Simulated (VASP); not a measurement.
A convergence study with VASP on AlN (zinc blende): one setting is varied, all else stays as given below, so the limit is that of these other settings.

```
AlN
1.0
    0.00000     2.19000     2.19000
    2.19000     0.00000     2.19000
    2.19000     2.19000     0.00000
Al N
1 1
Direct
  0.00000   0.00000   0.00000
  0.25000   0.25000   0.25000
```

Level of theory: LDA (Ceperley-Alder, Perdew-Zunger), VASP's LDA PAW potentials (set 64) (plane waves; VASP). The tightest run used: 700 eV cut-off, 22×22×22 Γ-centred mesh, Gaussian smearing of 0.010 eV, potentials Al N.

### Question
The settings run are 4×4×4 mesh; 6×6×6 mesh; 8×8×8 mesh; 10×10×10 mesh; 12×12×12 mesh; 14×14×14 mesh; 16×16×16 mesh; 18×18×18 mesh; 20×20×20 mesh; 22×22×22 mesh. From which on does the mean ε∞ stay within 0.05  of the tightest run?

### Answer
From 8×8×8 mesh on: it is off by 0.02 there and by no more than 0.05 in any finer run, while 6×6×6 mesh is off by 0.11.
```tsv
setting	mean ε∞	highest Γ mode without LO–TO splitting, i.e. TO (cm⁻¹)	irreducible k-points	difference judged ()
4×4×4 mesh	5.32	646.4	8	0.74
6×6×6 mesh	4.70	646.1	16	0.11
8×8×8 mesh	4.60	646.0	29	0.02
10×10×10 mesh	4.59	646.0	47	0.00
12×12×12 mesh	4.58	646.0	72	0.00
14×14×14 mesh	4.58	646.0	104	0.00
16×16×16 mesh	4.58	646.0	145	0.00
18×18×18 mesh	4.58	646.0	195	0.00
20×20×20 mesh	4.58	646.0	256	0.00
22×22×22 mesh	4.58	646.0	328	0.00
```

Left out are rungs that failed or repeat a setting and relaxations that didn't move; long series are thinned to 24 rows.

The compound is AlN in the zinc blende structure, a metastable form; wurtzite is the usual one. The cell was not relaxed at this level.
